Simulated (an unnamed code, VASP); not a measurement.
# SiC ((9,0) SiC nanotube) in two plane-wave programs

One calculation is typed for both programs; each brings its own data sets. How far apart do they land? The structure shown is the start of the unnamed-code relaxation below; VASP solves that cell, so the two are compared at the walk's first step.

Method: plane waves, with VASP 6.6.1 beside it; PBE, in the unnamed code.

### Step 1. The starting structure

The cell holds 36 atoms: 18 Si and 18 C. Cell: a = 15.682 Å, b = 15.547 Å, c = 5.370 Å, α = 90.0°, β = 90.0°, γ = 90.0°. Vacuum lies along a and b. The structure's axis is c.

### Step 2. The unnamed code: relaxation, PBE

The unnamed code runs on its default PAW (the set named soft_2) files.

The two programs are compared at the cell with which this relaxation starts, whose forces are those of its first step.

Contents of input.yaml:

```yaml
crystal:
  lattice:
    - [15.682, 0.0, 0.0]
    - [0.0, 15.547, 0.0]
    - [0.0, 0.0, 5.37]
  atoms:
    - { symbol: Si, position: [0.783185085, 0.499999111, 0.0] }
    - { symbol: C, position: [0.233887407, 0.597696146, 0.333333333] }
    - { symbol: C, position: [0.233887407, 0.402302076, 0.333333333] }
    - { symbol: C, position: [0.358403082, 0.747376689, 0.333333333] }
    - { symbol: C, position: [0.358403082, 0.252621533, 0.333333333] }
    - { symbol: C, position: [0.549172163, 0.781306513, 0.333333333] }
    - { symbol: C, position: [0.549172163, 0.218691709, 0.333333333] }
    - { symbol: C, position: [0.716931678, 0.683609478, 0.333333333] }
    - { symbol: C, position: [0.716931678, 0.316388744, 0.333333333] }
    - { symbol: C, position: [0.783185085, 0.499999111, 0.333333333] }
    - { symbol: Si, position: [0.21680908, 0.499999111, 0.5] }
    - { symbol: Si, position: [0.283062487, 0.683609478, 0.5] }
    - { symbol: Si, position: [0.283062487, 0.316388744, 0.5] }
    - { symbol: Si, position: [0.450822002, 0.781306513, 0.5] }
    - { symbol: Si, position: [0.450822002, 0.218691709, 0.5] }
    - { symbol: Si, position: [0.641591084, 0.747376689, 0.5] }
    - { symbol: Si, position: [0.641591084, 0.252621533, 0.5] }
    - { symbol: Si, position: [0.766106759, 0.597696146, 0.5] }
    - { symbol: Si, position: [0.766106759, 0.402302076, 0.5] }
    - { symbol: C, position: [0.21680908, 0.499999111, 0.833333333] }
    - { symbol: C, position: [0.283062487, 0.683609478, 0.833333333] }
    - { symbol: C, position: [0.283062487, 0.316388744, 0.833333333] }
    - { symbol: C, position: [0.450822002, 0.781306513, 0.833333333] }
    - { symbol: C, position: [0.450822002, 0.218691709, 0.833333333] }
    - { symbol: C, position: [0.641591084, 0.747376689, 0.833333333] }
    - { symbol: C, position: [0.641591084, 0.252621533, 0.833333333] }
    - { symbol: C, position: [0.766106759, 0.597696146, 0.833333333] }
    - { symbol: C, position: [0.766106759, 0.402302076, 0.833333333] }
    - { symbol: Si, position: [0.233887407, 0.597696146, 0.0] }
    - { symbol: Si, position: [0.233887407, 0.402302076, 0.0] }
    - { symbol: Si, position: [0.358403082, 0.747376689, 0.0] }
    - { symbol: Si, position: [0.358403082, 0.252621533, 0.0] }
    - { symbol: Si, position: [0.549172163, 0.781306513, 0.0] }
    - { symbol: Si, position: [0.549172163, 0.218691709, 0.0] }
    - { symbol: Si, position: [0.716931678, 0.683609478, 0.0] }
    - { symbol: Si, position: [0.716931678, 0.316388744, 0.0] }
kpoints:
  mp_grid: { grid: [1, 1, 15] }
scf:
  occupations: { method: fermi_dirac, width: 0.05 }
hamiltonian:
  xc: pbe
relax:
  cell: { fix: [a, b, alpha, beta, gamma] }
  max_steps: 45
  f_tol: 0.03
```

Launch:

```
$ dft run input.yaml --threads 4 --pin off --max-ram 16384MiB --backend cpu --events-out ev --progress --plain --runs-dir out
```

Numbers of over 12 decimals in the logs are rounded to 6 here.

The program printed:

```text
Engine: dft, aarch64-unknown-linux-gnu
Pseudopotentials: kind: paw
Pseudopotential: Si, paw, valence charge 4, recommended cutoff 420 eV (normal), Si.paw
Pseudopotential: C, paw, valence charge 4, recommended cutoff 420 eV (normal), C.paw
Functional definition: PBE
  parameter kappa = 0.804
  parameter beta = 0.066725
  exchange = pbe_x(kappa = kappa, mu = beta*pi^2/3)
  correlation = pbe_c(beta = beta)
Crystal: 36 atoms, lattice volume = 1309.249 Å³
Basis set: ecut = 420 eV, 25539 PW (Γ), exchange–correlation on 216×216×72 points (8 copies of the dense FFT grid, shifted against one another)
Bands: 108, of which v1, the nominal top of the filled ones, is band 72 counted from 1 (71 counted from 0)
Symmetry: 4 space group operations
Space group: Pmc21 (ITA 26), of the structure as read, at distance tolerance 1.1e-4 Å
k-points: 8 of 15 (time reversal used)
Non-local potential: Si, projectors of the file, l = 0: 2, l = 1: 2, l = 2: 2
Non-local potential: C, projectors of the file, l = 0: 2, l = 1: 2, l = 2: 1
PAW form: soft (Blöchl's): semilocal exchange-correlation on the pseudo side does not see the compensation charge
PAW one-centre angular grid: Si, 110 points (default); XC on 64 Gauss nodes
PAW one-centre angular grid: C, 110 points (default); XC on 64 Gauss nodes
Initial density: superposition of atomic densities (neutral atoms: chi_scale 0, normalization atom), corrected by the library's trained network
Initial wavefunctions: pseudopotential atomic-orbital guess
Functional: x = pbe(κ = 0.804, μ = 0.219515), c = pbe(β = 0.066725)
SCF iter   1: F=—  HF=-15947.507442 eV  |F-HF|=—  |Δ(HF+E_count)|=         —  Δρ=1.82e-3  dr2=3.42e-2  ethr=1.77e-3  ⟨swp⟩=12.0  Hψ=5812  notcnv=0  defer=70
preconditioner: auto → Resta (q_TF=auto, 1.888 Å⁻¹)  ε∞=2.6  [insulator: Δε(μ)=1.428 eV  Ē_g=9.888 eV  σ=0.050 eV  W_gap=1.00  n_scr=158 (ndim 8)  ℏωp=12.3 eV  f_vac=0.512  D(μ)=0.00/eV (n_scr^D=0)  ε∞_Penn≈2.6  vacuum switching on, ρ_ref=7.1e-3 e/Å³]
SCF iter   2: F=—  HF=-15947.533988 eV  |F-HF|=—  |Δ(HF+E_count)|=   2.65e-2  Δρ=9.65e-4  dr2=7.96e-3  ethr=2.37e-5  ⟨swp⟩=2.1  Hψ=1563  notcnv=0  defer=175
SCF iter   3: F=—  HF=-15947.547460 eV  |F-HF|=—  |Δ(HF+E_count)|=   1.35e-2  Δρ=2.47e-4  dr2=1.43e-3  ethr=5.53e-6  ⟨swp⟩=2.1  Hψ=1213  notcnv=0  defer=175
SCF iter   4: F=—  HF=-15947.547775 eV  |F-HF|=—  |Δ(HF+E_count)|=   3.15e-4  Δρ=5.79e-5  dr2=6.75e-5  ethr=9.95e-7  ⟨swp⟩=2.0  Hψ=1019  notcnv=0  defer=175
SCF iter   5: F=—  HF=-15947.548978 eV  |F-HF|=—  |Δ(HF+E_count)|=   1.20e-3  Δρ=3.51e-5  dr2=2.03e-5  ethr=4.69e-8  ⟨swp⟩=2.0  Hψ=1217  notcnv=0  defer=175
SCF iter   6: F=—  HF=-15947.548976 eV  |F-HF|=—  |Δ(HF+E_count)|=   1.70e-6  Δρ=6.54e-6  dr2=6.95e-7  ethr=1.41e-8  ⟨swp⟩=2.0  Hψ=1203  notcnv=0  defer=175
SCF iter   7: F=—  HF=-15947.548977 eV  |F-HF|=—  |Δ(HF+E_count)|=   5.62e-7  Δρ=4.43e-6  dr2=4.59e-7  ethr=6.94e-11  ⟨swp⟩=5.0  Hψ=3168  notcnv=0
SCF iter   8: F=-15947.548977 eV  HF=-15947.548977 eV  |F-HF|=3.09e-9  |Δ(HF+E_count)|=   7.77e-8  Δρ=9.64e-7  dr2=1.67e-8  ethr=6.94e-11  ⟨swp⟩=3.0  Hψ=3180  notcnv=0
SCF 1 converged in 8 iterations: F = -15947.548977 eV  dr2 = 1.67e-8
  greatest PAW one-centre occupation: 0.653 electrons in one spin orbital (limit 2), on the C atom at site 19 (counted from 0), in its partial waves of l = 0
relax step   1: F+E_penalty+E_count = -15947.54897671 eV  Δ(F+E_penalty+E_count) = +0.000e0 eV  max|allowed force component| = 5.755e-1 eV/Å  Δτ_max = 0.0000 Å  P = +0.441 GPa  Ω = 1309.249 Å³  fix = [a, b, alpha, beta, gamma]  reactions: a +0.746, b +0.746 GPa  (8 SCF iters, dr2 threshold 1.00e-7 eV, accepted)
Crystal: 36 atoms, lattice volume = 1306.142 Å³
Basis set: ecut = 420 eV, 25491 PW (Γ), exchange–correlation on 216×216×72 points (8 copies of the dense FFT grid, shifted against one another)
Initial density: handed on by an earlier stage of this run
Initial wavefunctions: those handed on with the density
iter 1 solved again at ethr=1.19e-3 eV; its pass at ethr=3.10e-3 eV (dr2=1.72e0 eV) is discarded
SCF iter   1: F=—  HF=-15948.436789 eV  |F-HF|=—  |Δ(HF+E_count)|=         —  Δρ=7.51e-3  dr2=1.70e0  ethr=1.19e-3  ⟨swp⟩=3.4  Hψ=4628  notcnv=0
preconditioner: auto → Resta (q_TF=auto, 1.889 Å⁻¹)  ε∞=2.6  [insulator: Δε(μ)=1.547 eV  Ē_g=9.901 eV  σ=0.050 eV  W_gap=1.00  n_scr=158 (ndim 8)  ℏωp=12.3 eV  f_vac=0.510  D(μ)=0.00/eV (n_scr^D=0)  ε∞_Penn≈2.6  vacuum switching on, ρ_ref=7.1e-3 e/Å³]
SCF iter   2: F=—  HF=-15948.006601 eV  |F-HF|=—  |Δ(HF+E_count)|=   4.30e-1  Δρ=2.47e-3  dr2=3.58e-2  ethr=1.18e-3  ⟨swp⟩=4.1  Hψ=1842  notcnv=0  defer=29
SCF iter   3: F=—  HF=-15947.998283 eV  |F-HF|=—  |Δ(HF+E_count)|=   8.32e-3  Δρ=9.88e-4  dr2=5.11e-3  ethr=2.49e-5  ⟨swp⟩=2.0  Hψ=1498  notcnv=0  defer=50
[...]
Initial wavefunctions: pseudopotential atomic-orbital guess (no wavefunctions were taken with the density)
iter 1 solved again at ethr=2.30e-7 eV; its pass at ethr=3.10e-3 eV (dr2=3.31e-4 eV) is discarded
SCF iter   1: F=—  HF=-15948.009778 eV  |F-HF|=—  |Δ(HF+E_count)|=         —  Δρ=1.19e-5  dr2=5.41e-7  ethr=2.30e-7  ⟨swp⟩=7.2  Hψ=8800  notcnv=0
[...]
basis re-selected at this cell: Δ(F+E_penalty+E_count) = +2.419e-3 eV, ΔP = -0.003 GPa vs the last step (what re-selecting the basis moved, of the pressure what is left beyond the Pulay correction that the steps carried, after the strain that the cell walked since its last selection, with what the two solves' SCF thresholds leave and, on support functions, any second-order correction that the steps lacked; it is no m [...]
SCF converged after 6 iterations
Free energy (F): -15948.011066 eV
Harris-Foulkes:  -15948.011066 eV  (|F-HF|=1.46e-11)
Internal energy: -15948.011066 eV  (E = F + TS)
E sigma→0 (E₀):  -15948.011066 eV
Entropy (-TS):   -0.000000 eV (-0.000 meV/atom)
Fermi energy:    -0.060901 eV
--- Per-component energies (eV) ---
  E_band       = -940.479750
  E_kinetic    = 2365.679911
  E_local      = -17263.624145  (includes V_loc(G=0)·N_el)
  E_nonlocal   = 947.119647
  E_hartree    = 7544.552138
  E_xc         = -1861.389158
  E_vxc        = -1915.277952  (∫ρ·V_xc dr)
  E_paw        = -11015.858481  (= ΣΔE_a)
  E_vpaw       = -163.481767  (= ΣTr[D̂ρ^β])
  E_aug_tail   = 0.000258  (compensation charges beyond the density's cutoff)
  E_ewald      = 3335.508766
  E_smearing   = -0.000000  (= −TS)
  E_closure    = -0.000000  (closes the sum)
  Σ components = -15948.011066   (vs F -15948.011066, Δ=0.00e0)
--- Forces (eV/Å), atoms counted from 1 ---
  atom   1  Si    -0.00015299     0.00000000     0.01736717
  atom   2  C     -0.00359227     0.00106843    -0.01762750
  atom   3  C     -0.00359227    -0.00106843    -0.01762750
  atom   4  C     -0.00224199     0.00314744    -0.01781350
  atom   5  C     -0.00224199    -0.00314744    -0.01781350
  atom   6  C      0.00073780     0.00339056    -0.01754963
  atom   7  C      0.00073780    -0.00339056    -0.01754963
  atom   8  C      0.00325769     0.00228512    -0.01787296
  atom   9  C      0.00325769    -0.00228512    -0.01787296
  atom  10  C      0.00368555    -0.00000000    -0.01765927
  atom  11  Si     0.00015299    -0.00000000     0.01736717
  atom  12  Si     0.00117326    -0.00094543     0.01788530
  atom  13  Si     0.00117326     0.00094543     0.01788530
  atom  14  Si     0.00003704    -0.00015269     0.01760402
  atom  15  Si     0.00003704     0.00015269     0.01760402
  atom  16  Si    -0.00064409    -0.00093548     0.01789906
  atom  17  Si    -0.00064409     0.00093548     0.01789906
  atom  18  Si    -0.00053435    -0.00011991     0.01763083
  atom  19  Si    -0.00053435     0.00011991     0.01763083
  atom  20  C     -0.00368555     0.00000000    -0.01765927
  atom  21  C     -0.00325769     0.00228512    -0.01787296
  atom  22  C     -0.00325769    -0.00228512    -0.01787296
  atom  23  C     -0.00073780     0.00339056    -0.01754963
  atom  24  C     -0.00073780    -0.00339056    -0.01754963
[...]
atom  29  Si     0.00053435    -0.00011991     0.01763083
  atom  30  Si     0.00053435     0.00011991     0.01763083
  atom  31  Si     0.00064409    -0.00093548     0.01789906
  atom  32  Si     0.00064409     0.00093548     0.01789906
  atom  33  Si    -0.00003704    -0.00015269     0.01760402
  atom  34  Si    -0.00003704     0.00015269     0.01760402
  atom  35  Si    -0.00117326    -0.00094543     0.01788530
  atom  36  Si    -0.00117326     0.00094543     0.01788530
  max |Σ_I F_I| component: 3.83e-5 eV/Å
--- Stress (GPa, compression-positive) ---
        0.010335       0.000000       0.000000
        0.000000       0.010496      -0.000000
        0.000000      -0.000000      -0.033108
  P = ⅓ Tr σ = -0.0041 GPa (-0.041 kbar)
--- Relaxed structure (3 steps of the walk, 3 accepted, 1 SCFs on fresh bases) ---
  F+E_penalty+E_count = -15948.01106623 eV   max|allowed force component| = 1.790e-2 eV/Å   (the final SCF, on the basis selected at the relaxed cell)
  cell:  # Å, volume = 1304.1427 Å³
    - [15.682, 0, 0]
    - [0, 15.547, 0]
    - [0, 0, 5.349055]
  atoms:
    - { symbol: Si, position: [0.782181, 0.500000, -0.000247258] }
    - { symbol: C, position: [0.229306, 0.599370, 0.333582] }
    - { symbol: C, position: [0.229306, 0.400630, 0.333582] }
    - { symbol: C, position: [0.355985, 0.751587, 0.333580] }
    - { symbol: C, position: [0.355985, 0.248413, 0.333580] }
    - { symbol: C, position: [0.550016, 0.786094, 0.333577] }
    - { symbol: C, position: [0.550016, 0.213906, 0.333577] }
    - { symbol: C, position: [0.720649, 0.686736, 0.333580] }
    - { symbol: C, position: [0.720649, 0.313264, 0.333580] }
    - { symbol: C, position: [0.788077, 0.500000, 0.333582] }
    - { symbol: Si, position: [0.217819, 0.500000, 0.499753] }
    - { symbol: Si, position: [0.283857, 0.682919, 0.499751] }
    - { symbol: Si, position: [0.283857, 0.317081, 0.499751] }
    - { symbol: Si, position: [0.451008, 0.780238, 0.499755] }
    - { symbol: Si, position: [0.451008, 0.219762, 0.499755] }
    - { symbol: Si, position: [0.641071, 0.746442, 0.499752] }
    - { symbol: Si, position: [0.641071, 0.253558, 0.499752] }
    - { symbol: Si, position: [0.765153, 0.597333, 0.499756] }
    - { symbol: Si, position: [0.765153, 0.402667, 0.499756] }
    - { symbol: C, position: [0.211923, 0.500000, 0.833582] }
    - { symbol: C, position: [0.279351, 0.686736, 0.833580] }
    - { symbol: C, position: [0.279351, 0.313264, 0.833580] }
    - { symbol: C, position: [0.449984, 0.786094, 0.833577] }
    - { symbol: C, position: [0.449984, 0.213906, 0.833577] }
    - { symbol: C, position: [0.644015, 0.751587, 0.833580] }
    - { symbol: C, position: [0.644015, 0.248413, 0.833580] }
    - { symbol: C, position: [0.770694, 0.599370, 0.833582] }
    - { symbol: C, position: [0.770694, 0.400630, 0.833582] }
    - { symbol: Si, position: [0.234847, 0.597333, -0.000243831] }
    - { symbol: Si, position: [0.234847, 0.402667, -0.000243831] }
    - { symbol: Si, position: [0.358929, 0.746442, -0.000247945] }
    - { symbol: Si, position: [0.358929, 0.253558, -0.000247945] }
    - { symbol: Si, position: [0.548992, 0.780238, -0.0002454] }
    - { symbol: Si, position: [0.548992, 0.219762, -0.0002454] }
    - { symbol: Si, position: [0.716143, 0.682919, -0.000248941] }
    - { symbol: Si, position: [0.716143, 0.317081, -0.000248941] }
```

Wall time 2.5 min (4 threads of Arm Neoverse V1, shared host); peak memory 3 GiB.

In the SCF lines HF is the Harris–Foulkes energy and dr2 the Hartree energy of the density residual, in eV; the loop may stop once dr2 is under the threshold and the program's other checks hold. Hψ counts applications of the Hamiltonian.

[end of part 1 of 2]

[Lines on the potential files, build, host, timing and source positions are cut from VASP's logs without a mark.]

[Logs are printed without paths, hosts, clocks, repeated set-up lines and the standing remarks that a program may print on its own settings, such as how far it seeks lower states.]

[Hosts, paths, dates, database ids (printed as entryN), source tags and the programs' standing remarks are cut or masked in the printed files.]

[VASP runs that did not converge can be left out without a line of their own.]
